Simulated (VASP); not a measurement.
A VASP calculation is set up with these files.

### INCAR
```
SYSTEM = HoN
PREC = Accurate
ENCUT = 520
EDIFF = 1E-6
NELM = 100
ALGO = Normal
LREAL = .FALSE.
LASPH = .TRUE.
ISMEAR = 0
SIGMA = 0.05
GGA = PE
LMAXMIX = 6
LWAVE = .FALSE.
LCHARG = .FALSE.
ISIF = 2
```

**KPOINTS**
```
Automatic mesh
0
Monkhorst-Pack
5 4 2
0 0 0
```

### POSCAR
```
HoN
1
    3.8022850000     0.0000000000     0.0000000000
    0.0000000000     3.8022850000     0.0000000000
    0.0000000000     0.0000000000     4.7911950000
Ho N
2 2
Direct
  0.5000000000   0.0000000000   0.2368000000
  0.0000000000   0.5000000000   0.7632000000
  0.0000000000   0.0000000000   0.0000000000
  0.5000000000   0.5000000000   0.0000000000
```

POTCAR, in this order: Ho_3 N (PBE.64 set). Program: vasp_std.

The resulting files:

**standard output**
```
 POSCAR found type information on POSCAR HoN
 POSCAR found :  2 types and       4 ions
 Reading from existing POTCAR
 Reading from existing POTCAR
 LDA part: xc-table for (Slater+PW92), standard interpolation

 -----------------------------------------------------------------------------
|                                                                             |
|           W    W    AA    RRRRR   N    N  II  N    N   GGGG   !!!           |
|           W    W   A  A   R    R  NN   N  II  NN   N  G    G  !!!           |
|           W    W  A    A  R    R  N N  N  II  N N  N  G       !!!           |
|           W WW W  AAAAAA  RRRRR   N  N N  II  N  N N  G  GGG   !            |
|           WW  WW  A    A  R   R   N   NN  II  N   NN  G    G                |
|           W    W  A    A  R    R  N    N  II  N    N   GGGG   !!!           |
|                                                                             |
|     Your reciprocal lattice and k-lattice belong to different lattice       |
|     classes:                                                                |
|                                                                             |
|        The reciprocal lattice is simple tetragonal,                         |
|        whereas your k-lattice is simple orthorhombic.                       |
|                                                                             |
|     Results are often still useful ...                                      |
|                                                                             |
 -----------------------------------------------------------------------------

 POSCAR, INCAR and KPOINTS ok, starting setup
 WAVECAR not read
 entering main loop
       N       E                     dE             d eps       ncg     rms          rms(c)
DAV:   1     0.254691355388E+03    0.25469E+03   -0.12123E+04   240   0.152E+03
DAV:   2     0.879163384639E+01   -0.24590E+03   -0.24204E+03   348   0.633E+02
DAV:   3    -0.361878720475E+02   -0.44980E+02   -0.40147E+02   372   0.146E+02
DAV:   4    -0.386556148509E+02   -0.24677E+01   -0.24532E+01   344   0.365E+01
DAV:   5    -0.386983365963E+02   -0.42722E-01   -0.42678E-01   376   0.757E+00    0.452E+01
DAV:   6    -0.297796068718E+02    0.89187E+01   -0.87999E+01   384   0.665E+01    0.311E+01
DAV:   7    -0.292156111046E+02    0.56400E+00   -0.20948E+01   368   0.285E+01    0.186E+01
DAV:   8    -0.288271808248E+02    0.38843E+00   -0.96969E+00   384   0.182E+01    0.486E+00
DAV:   9    -0.285943501298E+02    0.23283E+00   -0.23278E+00   382   0.955E+00    0.848E-01
DAV:  10    -0.285941489650E+02    0.20116E-03   -0.34368E-02   336   0.169E+00    0.522E-01
DAV:  11    -0.285927384216E+02    0.14105E-02   -0.16264E-02   384   0.666E-01    0.161E-01
DAV:  12    -0.285927669757E+02   -0.28554E-04   -0.17452E-03   384   0.268E-01    0.797E-02
DAV:  13    -0.285926854316E+02    0.81544E-04   -0.41791E-04   376   0.151E-01    0.203E-02
DAV:  14    -0.285926848003E+02    0.63127E-06   -0.85721E-05   384   0.530E-02    0.171E-02
DAV:  15    -0.285926838018E+02    0.99849E-06   -0.21207E-06   138   0.163E-02
   1 F= -.28592684E+02 E0= -.28592658E+02  d E =-.506298E-04
```

OUTCAR:
```
------------------------ aborting loop because EDIFF is reached ----------------------------------------
  FORCE on cell =-STRESS in cart. coord.  units (eV):
  Direction    XX          YY          ZZ          XY          YZ          ZX
  --------------------------------------------------------------------------------------
  Total        6.7951663      6.7951663     -4.0208182      0.0000000      0.0000000      0.0000000
  in kB      157.1728363    157.1728363    -93.0019043      0.0000000      0.0000000      0.0000000
  external PRESSURE =      73.7812561 kB  Pullay stress =       0.0000000 kB
  volume of cell :       69.27
      direct lattice vectors                 reciprocal lattice vectors
     3.802285000  0.000000000  0.000000000     0.262999749  0.000000000  0.000000000
     0.000000000  3.802285000  0.000000000     0.000000000  0.262999749  0.000000000
     0.000000000  0.000000000  4.791195000     0.000000000  0.000000000  0.208716197
 POSITION                                       TOTAL-FORCE (eV/Angst)
 -----------------------------------------------------------------------------------
      1.90114      0.00000      1.13455         0.000000      0.000000     -2.161792
      0.00000      1.90114      3.65664        -0.000000      0.000000      2.161792
      0.00000      0.00000      0.00000        -0.000000      0.000000      0.000000
      1.90114      1.90114      0.00000        -0.000000     -0.000000      0.000000
 -----------------------------------------------------------------------------------
    total drift:                                0.000000      0.000000     -0.000000
  FREE ENERGIE OF THE ION-ELECTRON SYSTEM (eV)
  ---------------------------------------------------
  free  energy   TOTEN  =       -28.5926838018 eV

  energy  without entropy=      -28.5926331720  energy(sigma->0) =      -28.59265849
```
(Selected blocks of OUTCAR.)

Read input and log: which fault does this run have?
(A) the mesh has unequal divisions along equivalent axes and breaks the lattice's symmetry
(B) the Γ-only program was given a k-mesh
(C) molecular dynamics (IBRION = 0) was asked for without POTIM
(D) a line-mode KPOINTS file was used for a self-consistent run

A, the mesh has unequal divisions along equivalent axes and breaks the lattice's symmetry. The run ends without an error. Against the sound run, the energy per atom (σ→0) drops by 0.001 eV/atom; the pressure drops by 0.16 GPa; the largest force goes up by 0.052 eV/Å; and the k-points show a false gap of 0.22 eV, where the sound run gives a metal. These shifts don't come from the unequal divisions alone: the faulty mesh also has fewer divisions along c (2 against 4) and misses Γ.

To mend it, correct KPOINTS.
**KPOINTS**
```
Automatic mesh
0
Gamma
5 5 4
0 0 0
```
The mended run (PBE GGA, plane waves, VASP's PBE PAW potentials (set 64)) converges, and its OSZICAR ends with
```
   1 F= -.28590083E+02 E0= -.28588396E+02  d E =-.337330E-02
```

The structure was generated: HoN was put into the litharge type (P4/nmm), which need not be its known phase. The cell was not relaxed at this level. The 4f electrons are frozen in the core of the lanthanide potential, so 4f levels and their magnetism are missing, and the metallic result holds only for this model.
